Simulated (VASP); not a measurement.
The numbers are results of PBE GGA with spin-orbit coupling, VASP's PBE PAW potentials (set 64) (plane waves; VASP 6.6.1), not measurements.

Input for VASP

File KPOINTS:
```
kpoints
0
gamma
 6 6 4
0 0 0
```

### POSCAR
```
HfS2
1
    3.6468883832     0.0000000000     0.0000000000
   -1.8234441916     3.1582979634     0.0000000000
    0.0000000000     0.0000000000     6.5729700075
Hf S
1 2
Direct
  0.0000000000   0.0000000000   0.0000000000
  0.6666670000   0.3333330000   0.7805289028
  0.3333330000   0.6666670000   0.2194710972
```

**INCAR**
```
SYSTEM = HfS2
PREC = Accurate; ENCUT = 400; LREAL = .FALSE.
LASPH = .TRUE.
EDIFF = 1E-6; NELM = 100; ALGO = Normal
LMAXMIX = 6
ISMEAR = 0; SIGMA = 0.05
GGA = PE; GGA_COMPAT = .FALSE.
MAGMOM = 0 0 0 0 0 0 0 0 0
LSORBIT = .TRUE.
LWAVE = .TRUE.; LCHARG = .FALSE.
```

POTCAR, in this order: Hf_pv S (PBE.64 set). Program: vasp_ncl.

Output

**OSZICAR**
```
       N       E                     dE             d eps       ncg     rms          rms(c)
DAV:   1     0.100622382421E+03    0.10062E+03   -0.92924E+03  1600   0.105E+03
DAV:   2    -0.177808921008E+02   -0.11840E+03   -0.11432E+03  1852   0.259E+02
DAV:   3    -0.252930715386E+02   -0.75122E+01   -0.74503E+01  1776   0.577E+01
DAV:   4    -0.254610100320E+02   -0.16794E+00   -0.16763E+00  1954   0.983E+00
DAV:   5    -0.254643283607E+02   -0.33183E-02   -0.33177E-02  1828   0.135E+00    0.546E+01
DAV:   6    -0.236655241698E+02    0.17988E+01   -0.50776E+00  1584   0.123E+01    0.381E+01
DAV:   7    -0.235726979650E+02    0.92826E-01   -0.10095E+00  1858   0.679E+00    0.188E+01
DAV:   8    -0.236008082669E+02   -0.28110E-01   -0.13934E-01  1892   0.224E+00    0.333E+00
DAV:   9    -0.235705700366E+02    0.30238E-01   -0.10721E-01  1632   0.201E+00    0.927E-01
DAV:  10    -0.235706691436E+02   -0.99107E-04   -0.15425E-02  1868   0.779E-01    0.520E-01
DAV:  11    -0.235706693454E+02   -0.20180E-06   -0.63787E-04  1744   0.159E-01    0.124E-01
DAV:  12    -0.235706987728E+02   -0.29427E-04   -0.45971E-05  1824   0.471E-02    0.719E-02
DAV:  13    -0.235707204503E+02   -0.21678E-04   -0.29074E-05  1774   0.365E-02    0.748E-02
DAV:  14    -0.235707213355E+02   -0.88519E-06   -0.11257E-05  1818   0.221E-02    0.137E-02
DAV:  15    -0.235707230458E+02   -0.17103E-05   -0.19399E-06  1498   0.107E-02    0.902E-03
DAV:  16    -0.235707233006E+02   -0.25479E-06   -0.24690E-07  1078   0.399E-03
   1 F= -.23570723E+02 E0= -.23570723E+02  d E =-.994957E-12  mag=     0.0000    -0.0000    -0.0000
```

OUTCAR:
```
------------------------ aborting loop because EDIFF is reached ----------------------------------------
  FORCE on cell =-STRESS in cart. coord.  units (eV):
  Direction    XX          YY          ZZ          XY          YZ          ZX
  --------------------------------------------------------------------------------------
  Total       -0.0025888     -0.0025888      0.0224638      0.0000000      0.0000000     -0.0000000
  in kB       -0.0547853     -0.0547853      0.4753973      0.0000000      0.0000000     -0.0000000
  external PRESSURE =       0.1219423 kB  Pullay stress =       0.0000000 kB
  volume of cell :       75.71
      direct lattice vectors                 reciprocal lattice vectors
     3.646888383  0.000000000  0.000000000     0.274206363  0.158313119  0.000000000
    -1.823444192  3.158297963  0.000000000     0.000000000  0.316626237  0.000000000
     0.000000000  0.000000000  6.572970008     0.000000000  0.000000000  0.152138227
  FREE ENERGIE OF THE ION-ELECTRON SYSTEM (eV)
  ---------------------------------------------------
  free  energy   TOTEN  =       -23.5707233006 eV

  energy  without entropy=      -23.5707233006  energy(sigma->0) =      -23.57072330

 Ion:    1  E_soc:     -1.2841287

 Ion:    2  E_soc:     -0.0030353

 Ion:    3  E_soc:     -0.0030353
```
(Selected blocks of OUTCAR.)

Without a dispersion term in the relaxation, distances and binding between the weakly bound layers, chains or molecules are unreliable, and so is what depends on them.

The structure comes from a computed database's HfS2 entry (P-3m1); how it stands against other phases isn't given here. It was relaxed first, which changed the volume by +9 %.
